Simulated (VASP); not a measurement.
Calculation: PBE GGA, VASP's PBE PAW potentials (set 64) (plane waves; VASP).

The input files of a VASP run:

**INCAR**
```
SYSTEM  =  Pb(210) slab
PREC  =  Normal; ENCUT  =  400; LREAL  =  F
LASPH  =  T
EDIFF  =  1E-6; NELM  =  100; NELMIN  =  4
ALGO  =  Normal; LMAXMIX  =  4
ISMEAR  =  1; SIGMA  =  0.1
GGA  =  PE
LWAVE  =  F; LCHARG  =  F; LORBIT  =  11
LVHAR  =  T
DIPOL  =  0.5 0.5 0.5
LDIPOL  =  T; IDIPOL  =  3
```

File KPOINTS:
```
Regular mesh
0
gamma
 6 6 1
0 0 0
```

POSCAR:
```
Pb(210) slab
6.1594030
  1.0000000447   0.0000000000   0.0000000000
  0.6666666964   0.7453560233   0.0000000000
  0.0000000000   0.0000000000   5.0302709701
Pb
14
Cart
  0.9128222029   0.4082264981   1.3792404554
  1.4207421616   0.6353752083   1.5086780338
  0.2404438789   0.1075297712   1.6744481060
  0.7535322347   0.3369898589   1.8461502013
  1.2543528267   0.5609636358   2.0490682854
  0.0850243458   0.0380240433   2.2384185868
  0.5845877423   0.2614355852   2.4213777785
  1.0820789988   0.4839204381   2.6088931915
  1.5816423953   0.7073319801   2.7918523833
  0.4123139144   0.1843923875   2.9812026847
  0.9131345065   0.4083661645   3.1841207688
  1.4262228622   0.6378262521   3.3558228640
  0.2459245795   0.1099808151   3.5215929362
  0.7538445382   0.3371295253   3.6510305147
```

POTCAR, in this order: Pb_d (PBE.64 set). Program: vasp_std. Read from the step before: WAVECAR.

Output

OUTCAR:
```
 ion  position               nearest neighbor table
   1  0.548  0.548  0.274-   4 3.07   3 3.29   3 3.29   2 3.43   2 3.43   2 3.52
   2  0.852  0.852  0.300-   1 3.43   1 3.43   3 3.44   4 3.45   4 3.45   5 3.51   1 3.52   3 3.58
                             3 3.58
   3  0.144  0.144  0.333-   1 3.29   1 3.29   2 3.44   4 3.48   4 3.48   2 3.58   2 3.58   4 3.62
                             5 3.62   5 3.62   6 3.63
   4  0.452  0.452  0.367-   1 3.07   2 3.45   2 3.45   3 3.48   3 3.48   5 3.59   5 3.59   5 3.60
                             3 3.62   6 3.66   6 3.66   7 3.72
   5  0.753  0.753  0.407-   2 3.51   6 3.55   7 3.58   7 3.58   6 3.58   6 3.58   4 3.59   4 3.59
                             4 3.60   3 3.62   3 3.62   8 3.64
   6  0.051  0.051  0.445-   5 3.55   7 3.55   7 3.56   7 3.56   8 3.57   8 3.57   5 3.58   5 3.58
                             9 3.60   3 3.63   4 3.66   4 3.66
   7  0.351  0.351  0.481-   8 3.55   6 3.55   6 3.56   6 3.56   9 3.57   9 3.57   8 3.58   8 3.58
                             5 3.58   5 3.58  10 3.64   4 3.72
   8  0.649  0.649  0.519-   7 3.55   9 3.55   9 3.56   9 3.56   6 3.57   6 3.57   7 3.58   7 3.58
                            10 3.58  10 3.58   5 3.64  11 3.72
   9  0.949  0.949  0.555-  10 3.55   8 3.55   8 3.56   8 3.56   7 3.57   7 3.57  10 3.58  10 3.58
                             6 3.60  12 3.63  11 3.66  11 3.66
  10  0.247  0.247  0.593-  13 3.51   9 3.55   8 3.58   8 3.58   9 3.58   9 3.58  11 3.59  11 3.59
                            11 3.60  12 3.62  12 3.62   7 3.64
  11  0.548  0.548  0.633-  14 3.07  13 3.45  13 3.45  12 3.48  12 3.48  10 3.59  10 3.59  10 3.60
                            12 3.62   9 3.66   9 3.66   8 3.72
  12  0.856  0.856  0.667-  14 3.29  14 3.29  13 3.44  11 3.48  11 3.48  13 3.58  13 3.58  11 3.62
                            10 3.62  10 3.62   9 3.63
  13  0.148  0.148  0.700-  14 3.43  14 3.43  12 3.44  11 3.45  11 3.45  10 3.51  14 3.52  12 3.58
...
```

OSZICAR:
```
       N       E                     dE             d eps       ncg     rms          rms(c)
DAV:   1    -0.484484939605E+02   -0.48448E+02   -0.15516E-06  2186   0.137E-02    0.749E-04
DAV:   2    -0.484484940755E+02   -0.11502E-06   -0.99341E-07  2252   0.225E-02    0.921E-04
DAV:   3    -0.484484939195E+02    0.15599E-06   -0.35283E-07  2012   0.130E-02    0.256E-04
DAV:   4    -0.484484939921E+02   -0.72596E-07   -0.29891E-07  1724   0.348E-03
   1 F= -.48448494E+02 E0= -.48446187E+02  d E =-.692015E-02
```

File OUTCAR:
```
------------------------ aborting loop because EDIFF is reached ----------------------------------------
  FORCE on cell =-STRESS in cart. coord.  units (eV):
  Direction    XX          YY          ZZ          XY          YZ          ZX
  --------------------------------------------------------------------------------------
  Total       -0.7943947     -0.3024388      1.6671468     -0.2750117      0.0071487      0.0159849
  in kB       -1.4526999     -0.5530661      3.0486909     -0.5029106      0.0130727      0.0292314
  external PRESSURE =       0.3476417 kB  Pullay stress =       0.0000000 kB
  volume of cell :      876.13
      direct lattice vectors                 reciprocal lattice vectors
     6.159403275  0.000000000  0.000000000     0.162353390 -0.145213287  0.000000000
     4.106268850  4.590948126  0.000000000     0.000000000  0.217819930  0.000000000
     0.000000000  0.000000000 30.983466104     0.000000000  0.000000000  0.032275279
 POSITION                                       TOTAL-FORCE (eV/Angst)
 -----------------------------------------------------------------------------------
      5.62244      2.51443      8.49530         0.069225      0.030958     -0.616239
      8.75092      3.91353      9.29256        -0.084449     -0.037767     -0.070931
      1.48099      0.66232     10.31360         0.196627      0.087934      0.291084
      4.64131      2.07566     11.37118        -0.274137     -0.122598      0.662096
      7.72606      3.45520     12.62104         0.029040      0.012987     -0.048755
      0.52370      0.23421     13.78732         0.021515      0.009622     -0.153923
      3.60071      1.61029     14.91424         0.009754      0.004362     -0.067137
      6.66496      2.98066     16.06922        -0.009754     -0.004362      0.067137
      9.74197      4.35674     17.19614        -0.021515     -0.009622      0.153923
      2.53961      1.13575     18.36243        -0.029040     -0.012987      0.048755
      5.62436      2.51529     19.61228         0.274137      0.122598     -0.662096
      8.78468      3.92863     20.66987        -0.196627     -0.087934     -0.291084
      1.51475      0.67742     21.69091         0.084449      0.037767      0.070931
      4.64323      2.07652     22.48817        -0.069225     -0.030958      0.616239
 -----------------------------------------------------------------------------------
    total drift:                                0.000000     -0.000000      0.000000
  FREE ENERGIE OF THE ION-ELECTRON SYSTEM (eV)
  ---------------------------------------------------
  free  energy   TOTEN  =       -48.4484939921 eV

  energy  without entropy=      -48.4415738385  energy(sigma->0) =      -48.44618727

 total charge

# of ion       s       p       d       tot
------------------------------------------
    1        1.391   0.762   9.803  11.956
    2        1.392   0.738   9.803  11.933
    3        1.400   0.745   9.807  11.952
    4        1.399   0.768   9.807  11.974
    5        1.406   0.706   9.807  11.919
    6        1.406   0.711   9.806  11.922
    7        1.403   0.711   9.807  11.921
    8        1.403   0.711   9.807  11.921
    9        1.406   0.711   9.806  11.922
   10        1.406   0.706   9.807  11.919
   11        1.399   0.768   9.807  11.974
   12        1.400   0.745   9.807  11.952
   13        1.392   0.738   9.803  11.933
   14        1.391   0.762   9.803  11.956
--------------------------------------------------
tot         19.592  10.282 137.280 167.154
```
(Selected blocks of OUTCAR.)

**OUTCAR**
```
 val. band max:        1.6205933951   @ k =   0.3333   0.1667   0.0000

 cond. band min:       1.6279852252   @ k =   0.1667   0.0000   0.0000


 Fermi energy:         1.6271104320

 k-point     1 :       0.0000    0.0000    0.0000
  band No.  band energies     occupation
      1     -15.6148      2.00000
      2     -15.5824      2.00000
      3     -15.5685      2.00000
      4     -15.5668      2.00000
      5     -15.5522      2.00000
      6     -15.5494      2.00000
      7     -15.5474      2.00000
      8     -15.5303      2.00000
      9     -15.5095      2.00000
     10     -15.5093      2.00000
     11     -15.5071      2.00000
     12     -15.5041      2.00000
     13     -15.4969      2.00000
     14     -15.4967      2.00000
     15     -15.4871      2.00000
     16     -15.4837      2.00000
     17     -15.4818      2.00000
     18     -15.4785      2.00000
     19     -15.4615      2.00000
     20     -15.4600      2.00000
     21     -15.4559      2.00000
     22     -15.4553      2.00000
     23     -15.4474      2.00000
     24     -15.4411      2.00000
     25     -15.4364      2.00000
     26     -15.4318      2.00000
     27     -15.4295      2.00000
     28     -15.4192      2.00000
     29     -15.4188      2.00000
     30     -15.4103      2.00000
     31     -15.4058      2.00000
     32     -15.4052      2.00000
     33     -15.3993      2.00000
     34     -15.3971      2.00000
     35     -15.3968      2.00000
     36     -15.3939      2.00000
     37     -15.3827      2.00000
     38     -15.3809      2.00000
     39     -15.3673      2.00000
     40     -15.3672      2.00000
     41     -15.3604      2.00000
     42     -15.3404      2.00000
     43     -15.3377      2.00000
     44     -15.3361      2.00000
     45     -15.3260      2.00000
     46     -15.3237      2.00000
     47     -15.3221      2.00000
     48     -15.3150      2.00000
     49     -15.3061      2.00000
     50     -15.3020      2.00000
     51     -15.2961      2.00000
...
```

The run did not end as a converged relaxation.  Unless said otherwise, spin-orbit coupling is left out, though it shifts the bands of the heavy elements here.

The cell is a thin slab with vacuum, built from Pb (fcc): (210) face.
